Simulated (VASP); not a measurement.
Level of theory: r2SCAN meta-GGA, VASP's PBE PAW potentials (set 64) (plane waves; VASP 6.6.1).

VASP input:

### INCAR
```
SYSTEM=Sn
PREC=Accurate; ENCUT=500; LREAL=.FALSE.
LASPH=.TRUE.
EDIFF=1E-6; NELM=100; ALGO=Normal
LMAXMIX=4; LMIXTAU=.TRUE.
ISMEAR=0; SIGMA=0.05
METAGGA=R2SCAN
IBRION=2; NSW=40; ISIF=3
EDIFFG=-0.02; PSTRESS=100
LWAVE=.FALSE.; LCHARG=.FALSE.
```

File POSCAR:
```
Sn
1
    0.0000000000     3.1821700165     3.1821700165
    3.1821700165     0.0000000000     3.1821700165
    3.1821700165     3.1821700165     0.0000000000
Sn
2
Direct
  0.0000000000   0.0000000000   0.0000000000
  0.2500000000   0.2500000000   0.2500000000
```

**KPOINTS**
```
Automatic mesh
0
Gamma
7 7 7
0 0 0
```

POTCAR, in this order: Sn_d (PBE.64 set). Program: vasp_std.

Energy and stress use the plane-wave basis of the starting cell.

Question: What does the run give for the energy per atom (σ→0), volume per atom?

Answer: 
| Property | Result |
|---|---|
| energy per atom (σ→0) | -24.602 eV/atom |
| volume per atom | 30.22 Å³/atom |

File OSZICAR:
```
...
DAV:   8    -0.492029231151E+02   -0.12078E-01   -0.65230E-03   726   0.863E-01    0.289E-02
DAV:   9    -0.492035890975E+02   -0.66598E-03   -0.44876E-04   728   0.238E-01    0.192E-02
DAV:  10    -0.492036117452E+02   -0.22648E-04   -0.99979E-06   858   0.274E-02    0.185E-02
DAV:  11    -0.492035777000E+02    0.34045E-04   -0.85477E-06   576   0.372E-02    0.611E-03
DAV:  12    -0.492036278027E+02   -0.50103E-04   -0.16922E-05   720   0.523E-02    0.532E-03
DAV:  13    -0.492036264134E+02    0.13893E-05   -0.76594E-07   550   0.100E-02    0.323E-03
DAV:  14    -0.492036267390E+02   -0.32565E-06   -0.72249E-08   366   0.366E-03
   3 F= -.45431456E+02 E0= -.45431456E+02  d E =-.676833E-01
```

Under the set pressure, F and E0 in the last line of OSZICAR are enthalpies, with the pressure–volume term included; the energy per atom in the table leaves that term out.

The crystal is Sn in the diamond structure, grey tin, stable below 13 °C at ambient pressure. This run relaxes it under an external pressure of 10 GPa, where real tin takes denser metallic phases, so the compressed diamond structure is hypothetical. Symmetry was kept, so distortions that lower it aren't found.
